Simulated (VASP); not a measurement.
These are PBEsol GGA, VASP's PBE PAW potentials (set 64) (plane waves; VASP) values and carry that method's errors. For the first row: Run with 400 eV cut-off, 12×12×12 Γ-centred mesh, tetrahedra with Blöchl corrections, potentials Zr_sv Si.

```tsv
system	energy (eV/atom)
ZrSi (relaxed from the CsCl structure, space group Pm-3m)	-7.8401
Zr (hcp)	-9.0803
Si (diamond)	-5.7459
```

The references are the elements' solids at the same level; no temperature or zero-point terms are added. The CsCl-type cell is hypothetical: real ZrSi is orthorhombic.

Question: What is the formation energy per atom of ZrSi in this CsCl-type structure?

Answer: The references average (1×(-9.0803) + 1×(-5.7459))/2 = -7.4131 eV, so the formation energy is -7.8401 − (-7.4131) = -0.427 eV/atom.
